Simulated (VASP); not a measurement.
```
CELL_PARAMETERS angstrom
     -2.13000     2.13000     2.13000
      2.13000    -2.13000     2.13000
      2.13000     2.13000    -2.13000
ATOMIC_POSITIONS crystal
  Na 0.00000 0.00000 0.00000
```

All values below come from RPBE GGA, VASP's PBE PAW potentials (set 64) (plane waves; VASP). Numerical set-up: 520 eV cut-off, 11×11×11 Γ-centred mesh, first-order Methfessel-Paxton smearing of 0.10 eV, potentials Na_pv.

The ions, cell shape and volume are relaxed. Which structure does the run end with?

```
CELL_PARAMETERS angstrom
     -2.13808     2.13808     2.13808
      2.13808    -2.13808     2.13808
      2.13808     2.13808    -2.13808
ATOMIC_POSITIONS crystal
  Na 0.00000 0.00000 0.00000
```
Space group Im-3m (229), at a tolerance of 0.03 Å.

How do energy and volume change from the first to the last step?

The energy (σ→0) changes by -0.2 meV/atom and the volume by +1.1 %, in 4 ionic steps.

```csv
step,E(σ→0) (eV),max force (eV/Å),pressure (GPa),volume (Å³)
1,-1.1976,0.000,0.14,38.65
2,-1.1977,0.000,0.06,38.84
3,-1.1978,0.000,0.06,38.93
4,-1.1978,0.000,0.02,39.10
```

The compound is Na in the bcc structure. This run relaxes it. Symmetry was kept, so distortions that lower it aren't found.
